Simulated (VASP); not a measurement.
Calculation: PBE GGA, VASP's PBE PAW potentials (set 64) (plane waves; VASP).

Input for VASP

POSCAR:
```
Cu, (111) planes slid
1
    2.5526550000     0.0000000000     0.0000000000
   -1.2763280000     2.2106640000     0.0000000000
    0.0000000000     0.0000000000    18.7581100000
Cu
9
Direct
  0.0000000000   0.0000000000   0.0001000000
  0.6666670000   0.3333330000   0.1112110000
  0.3333330000   0.6666670000   0.2223220000
  0.0000000000   0.0000000000   0.3334330000
  0.6666670000   0.3333330000   0.4445440000
  0.3333330000   0.6666670000   0.5556560000
  0.0000000000   0.0000000000   0.6667670000
  0.6666670000   0.3333330000   0.7778780000
  0.3333330000   0.6666670000   0.8889890000
```

**KPOINTS**
```
Regular mesh
0
G
14 14 2
0 0 0
```

### INCAR
```
# general
SYSTEM  = Cu, (111) planes slid
PREC    = Normal
ENCUT   = 400
LREAL   = Auto
LASPH   = .TRUE.
SYMPREC = 1E-4

# electronic loop
EDIFF   = 1E-5
NELM    = 100
NELMIN  = 4
ALGO    = Normal
LMAXMIX = 4

# smearing
ISMEAR  = 1
SIGMA   = 0.1

# functional
GGA     = PE

# ions
IBRION  = 2
NSW     = 40
ISIF    = 2
EDIFFG  = -0.03

# output
LWAVE   = .TRUE.
LCHARG  = .FALSE.
```

POTCAR, in this order: Cu (PBE.64 set). Program: vasp_std.

The resulting files:

File OUTCAR:
```
 ion  position               nearest neighbor table
   1  0.000  0.000  0.000-   2 2.55   9 2.55   2 2.55   9 2.55   2 2.55   9 2.55
   2  0.667  0.333  0.111-   3 2.55   3 2.55   1 2.55   1 2.55   1 2.55   3 2.55
   3  0.333  0.667  0.222-   2 2.55   2 2.55   4 2.55   4 2.55   4 2.55   2 2.55
   4  0.000  0.000  0.333-   3 2.55   5 2.55   5 2.55   3 2.55   5 2.55   3 2.55
   5  0.667  0.333  0.445-   4 2.55   4 2.55   4 2.55   6 2.55   6 2.55   6 2.55
   6  0.333  0.667  0.556-   7 2.55   7 2.55   7 2.55   5 2.55   5 2.55   5 2.55
   7  0.000  0.000  0.667-   6 2.55   8 2.55   8 2.55   6 2.55   8 2.55   6 2.55
   8  0.667  0.333  0.778-   9 2.55   9 2.55   7 2.55   7 2.55   7 2.55   9 2.55
   9  0.333  0.667  0.889-   8 2.55   8 2.55   1 2.55   1 2.55   1 2.55   8 2.55
  LATTYP: Found a hexagonal cell.
 ALAT       =     2.5526550000
 C/A-ratio  =     7.3484705140
 Subroutine PRICEL returns following result:
  LATTYP: Found a face centered cubic cell.
 ALAT       =     3.6099962395
 Subroutine GETGRP returns: Found 12 space group operations
The static configuration has the point symmetry C_3v.
 The point group associated with its full space group is D_3d.
The dynamic configuration has the point symmetry C_3v.
 Subroutine INISYM returns: Found 12 space group operations
 Subroutine IBZKPT returns following result:
 Found     48 irreducible k-points:

 Following reciprocal coordinates:
            Coordinates               Weight
  0.000000  0.000000  0.000000      1.000000
  0.071429  0.000000  0.000000      6.000000
  0.142857  0.000000  0.000000      6.000000
  0.214286  0.000000  0.000000      6.000000
  0.285714  0.000000  0.000000      6.000000
  0.357143  0.000000  0.000000      6.000000
  0.428571  0.000000  0.000000      6.000000
  0.500000  0.000000  0.000000      3.000000
  0.071429  0.071429  0.000000      6.000000
  0.142857  0.071429  0.000000     12.000000
  0.214286  0.071429  0.000000     12.000000
  0.285714  0.071429  0.000000     12.000000
  0.357143  0.071429  0.000000     12.000000
  0.428571  0.071429  0.000000     12.000000
  0.142857  0.142857  0.000000      6.000000
  0.214286  0.142857  0.000000     12.000000
  0.285714  0.142857  0.000000     12.000000
  0.357143  0.142857  0.000000     12.000000
  0.428571  0.142857  0.000000      6.000000
  0.214286  0.214286  0.000000      6.000000
  0.285714  0.214286  0.000000     12.000000
  0.357143  0.214286  0.000000     12.000000
  0.285714  0.285714  0.000000      6.000000
  0.357143  0.285714  0.000000      6.000000
  0.000000  0.000000  0.500000      1.000000
  0.071429  0.000000  0.500000      6.000000
  0.142857  0.000000  0.500000      6.000000
  0.214286  0.000000  0.500000      6.000000
  0.285714  0.000000  0.500000      6.000000
  0.357143  0.000000  0.500000      6.000000
  0.428571  0.000000  0.500000      6.000000
  0.500000  0.000000  0.500000      3.000000
  0.071429  0.071429  0.500000      6.000000
  0.142857  0.071429  0.500000     12.000000
  0.214286  0.071429  0.500000     12.000000
  0.285714  0.071429  0.500000     12.000000
  0.357143  0.071429  0.500000     12.000000
  0.428571  0.071429  0.500000     12.000000
  0.142857  0.142857  0.500000      6.000000
  0.214286  0.142857  0.500000     12.000000
   k-points           NKPTS =     48   k-points in BZ     NKDIM =     48   number of bands    NBANDS=     59
   number of dos      NEDOS =    301   number of ions     NIONS =      9
   total plane-waves  NPLWV =  13824
   dimension x,y,z NGX =    12 NGY =   12 NGZ =   96
   dimension x,y,z NGXF=    24 NGYF=   24 NGZF=  192
   ions per type =               9
   PREC   = normal    normal or accurate (medium, high low for compatibility)
   ISTART =      0    job   : 0-new  1-cont  2-samecut
   ICHARG =      2    charge: 1-file 2-atom 10-const
...
```

**OSZICAR**
```
       N       E                     dE             d eps       ncg     rms          rms(c)
DAV:   1     0.857720808597E+03    0.85772E+03   -0.35277E+04  5760   0.248E+03
DAV:   2     0.758954180085E+02   -0.78183E+03   -0.76173E+03  5664   0.475E+02
DAV:   3    -0.372599072602E+02   -0.11316E+03   -0.10431E+03  5732   0.232E+02
DAV:   4    -0.415913051155E+02   -0.43314E+01   -0.42858E+01  6245   0.657E+01
DAV:   5    -0.416630801342E+02   -0.71775E-01   -0.71724E-01  6590   0.885E+00    0.230E+01
DAV:   6    -0.365461069064E+02    0.51170E+01   -0.87366E+01  6016   0.130E+02    0.113E+01
DAV:   7    -0.336203810919E+02    0.29257E+01   -0.14837E+01  6294   0.533E+01    0.123E+00
DAV:   8    -0.335675175262E+02    0.52864E-01   -0.38351E-01  6691   0.582E+00    0.131E+00
DAV:   9    -0.335382096822E+02    0.29308E-01   -0.82643E-02  6035   0.397E+00    0.120E-01
DAV:  10    -0.335383782827E+02   -0.16860E-03   -0.39385E-03  7198   0.412E-01    0.428E-02
DAV:  11    -0.335383489563E+02    0.29326E-04   -0.10024E-04  6244   0.101E-01    0.122E-02
DAV:  12    -0.335383588416E+02   -0.98853E-05   -0.21064E-05  3887   0.508E-02
   1 F= -.33538359E+02 E0= -.33538236E+02  d E =-.335384E+02
```

### OUTCAR
```
------------------------ aborting loop because EDIFF is reached ----------------------------------------
  FORCE on cell =-STRESS in cart. coord.  units (eV):
  Direction    XX          YY          ZZ          XY          YZ          ZX
  --------------------------------------------------------------------------------------
  Total        1.8081106      1.8081105      1.3030647     -0.0000004      0.0000000     -0.0000000
  in kB       27.3672806     27.3672787     19.7229845     -0.0000062      0.0000000     -0.0000000
  external PRESSURE =      24.8191813 kB  Pullay stress =       0.0000000 kB
  volume of cell :      105.85
      direct lattice vectors                 reciprocal lattice vectors
     2.552655000  0.000000000  0.000000000     0.391748983  0.226176477  0.000000000
    -1.276328000  2.210664000  0.000000000     0.000000000  0.452352777  0.000000000
     0.000000000  0.000000000 18.758110000     0.000000000  0.000000000  0.053310275
 POSITION                                       TOTAL-FORCE (eV/Angst)
 -----------------------------------------------------------------------------------
      0.00000      0.00000      0.00188         0.000000      0.000000     -0.000000
      1.27633      0.73689      2.08611        -0.000000      0.000000     -0.000000
     -0.00000      1.47378      4.17034        -0.000000      0.000000      0.000000
      0.00000      0.00000      6.25457         0.000000     -0.000000      0.000000
      1.27633      0.73689      8.33881        -0.000000     -0.000000     -0.000000
     -0.00000      1.47378     10.42306        -0.000000     -0.000000     -0.000000
      0.00000      0.00000     12.50729         0.000000      0.000000     -0.000000
      1.27633      0.73689     14.59152        -0.000000      0.000000      0.000000
     -0.00000      1.47378     16.67575         0.000000     -0.000000      0.000000
 -----------------------------------------------------------------------------------
    total drift:                                0.000000      0.000000     -0.000000
  FREE ENERGIE OF THE ION-ELECTRON SYSTEM (eV)
  ---------------------------------------------------
  free  energy   TOTEN  =       -33.5383588416 eV

  energy  without entropy=      -33.5379903953  energy(sigma->0) =      -33.53823603

 reached required accuracy - stopping structural energy minimisation
```
(Selected blocks of OUTCAR.)

The cell is a supercell, built from Cu (fcc). Despite its title, the slip here is zero: this is the perfect crystal, the starting point of a series of slid planes. Its stress should be the same in all directions, so the difference between XX and ZZ is numerical (finite k-mesh and basis).
